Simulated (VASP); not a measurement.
Level of theory: PBE GGA, VASP's PBE PAW potentials (set 64) (plane waves; VASP).

A VASP calculation is set up with these files.

**INCAR**
```
SYSTEM = AgCl
PREC = Accurate; ENCUT = 300; LREAL = .False.
LASPH = .True.
EDIFF = 1E-6; NELM = 100; ALGO = Normal
LMAXMIX = 4
ISMEAR = 0; SIGMA = 0.01
GGA = PE
ISIF = 2
LWAVE = .False.; LCHARG = .False.
```

**KPOINTS**
```
Automatic mesh
0
Gamma
8 8 8
0 0 0
```

File POSCAR:
```
AgCl
1
    0.0000000000     2.7726650000     2.7726650000
    2.7726650000     0.0000000000     2.7726650000
    2.7726650000     2.7726650000     0.0000000000
Ag Cl
1 1
Direct
  0.0012390000  -0.0066200000  -0.0043520000
  0.4987610000   0.5066200000   0.5043520000
```

POTCAR, in this order: Ag Cl (PBE.64 set). Program: vasp_std.

What VASP printed:

File OSZICAR:
```
       N       E                     dE             d eps       ncg     rms          rms(c)
DAV:   1     0.646709193648E+02    0.64671E+02   -0.66029E+03  7786   0.787E+02
DAV:   2    -0.339195670526E+01   -0.68063E+02   -0.64031E+02  8240   0.195E+02
DAV:   3    -0.556232454087E+01   -0.21704E+01   -0.21655E+01  7525   0.373E+01
DAV:   4    -0.557818411798E+01   -0.15860E-01   -0.15858E-01  7800   0.354E+00
DAV:   5    -0.557839330495E+01   -0.20919E-03   -0.20919E-03  7655   0.398E-01    0.656E+00
DAV:   6    -0.540008779769E+01    0.17831E+00   -0.31968E-01  7128   0.772E+00    0.429E+00
DAV:   7    -0.539533779884E+01    0.47500E-02   -0.10262E-01  6855   0.255E+00    0.202E+00
DAV:   8    -0.539450104819E+01    0.83675E-03   -0.54540E-03  7055   0.900E-01    0.300E-01
DAV:   9    -0.539455738336E+01   -0.56335E-04   -0.67804E-04  7610   0.372E-01    0.440E-02
DAV:  10    -0.539461606225E+01   -0.58679E-04   -0.82271E-05  6910   0.926E-02    0.245E-02
DAV:  11    -0.539462366375E+01   -0.76015E-05   -0.74456E-06  7170   0.241E-02    0.360E-03
DAV:  12    -0.539462371983E+01   -0.56077E-07   -0.38118E-07  4625   0.768E-03
   1 F= -.53946237E+01 E0= -.53946237E+01  d E =-.729149E-20
```

File OUTCAR:
```
------------------------ aborting loop because EDIFF is reached ----------------------------------------
  FORCE on cell =-STRESS in cart. coord.  units (eV):
  Direction    XX          YY          ZZ          XY          YZ          ZX
  --------------------------------------------------------------------------------------
  Total        0.3640781      0.3216127      0.3289468     -0.0044603     -0.0022073     -0.0077163
  in kB       13.6830500     12.0870859     12.3627188     -0.1676286     -0.0829550     -0.2899990
  external PRESSURE =      12.7109516 kB  Pullay stress =       0.0000000 kB
  volume of cell :       42.63
      direct lattice vectors                 reciprocal lattice vectors
     0.000000000  2.772665000  2.772665000    -0.180331919  0.180331919  0.180331919
     2.772665000  0.000000000  2.772665000     0.180331919 -0.180331919  0.180331919
     2.772665000  2.772665000  0.000000000     0.180331919  0.180331919 -0.180331919
  FREE ENERGIE OF THE ION-ELECTRON SYSTEM (eV)
  ---------------------------------------------------
  free  energy   TOTEN  =        -5.3946237198 eV

  energy  without entropy=       -5.3946237198  energy(sigma->0) =       -5.39462372
```
(Selected blocks of OUTCAR.)

At this cut-off the stress carries a Pulay error, which pulls relaxed volumes low.

The structure comes from a computed database's AgCl entry; how it stands against other phases isn't given here. The cell was not relaxed at this level, atoms are displaced from their ideal sites.
